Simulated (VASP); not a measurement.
```
P
1.0
    1.68912    -5.35097     0.00000
    1.68912     5.35097     0.00000
    0.00000     0.00000     4.35566
P
4
Direct
  0.10190   0.89810   0.92304
  0.39810   0.60190   0.42304
  0.60190   0.39810   0.57696
  0.89810   0.10190   0.07696
```

Method: AM05 GGA, VASP's PBE PAW potentials (set 64) (plane waves; VASP). Settings: 520 eV cut-off, 7×7×5 Γ-centred mesh, Gaussian smearing of 0.050 eV, potentials P.

Without a dispersion term in the relaxation, distances and binding between the weakly bound layers, chains or molecules are unreliable, and so is what depends on them.

Problem. The ions and cell shape at fixed volume are relaxed. Predict the relaxed structure.

Solution. 
```
P
1.0
    1.64791    -5.42100     0.00000
    1.64791     5.42100     0.00000
    0.00000     0.00000     4.40690
P
4
Direct
  0.09793   0.90207   0.91812
  0.40207   0.59793   0.41812
  0.59793   0.40207   0.58188
  0.90207   0.09793   0.08188
```
Space group Cmce (64), at a tolerance of 0.03 Å.

Problem. How much energy does the relaxation gain?

Solution. The energy (σ→0) changes by -13.7 meV/atom, in 8 ionic steps.

The compound is P in the black structure. This cell is one point of a volume scan, at 1.06 of the reference volume. Symmetry was kept, so distortions that lower it aren't found.
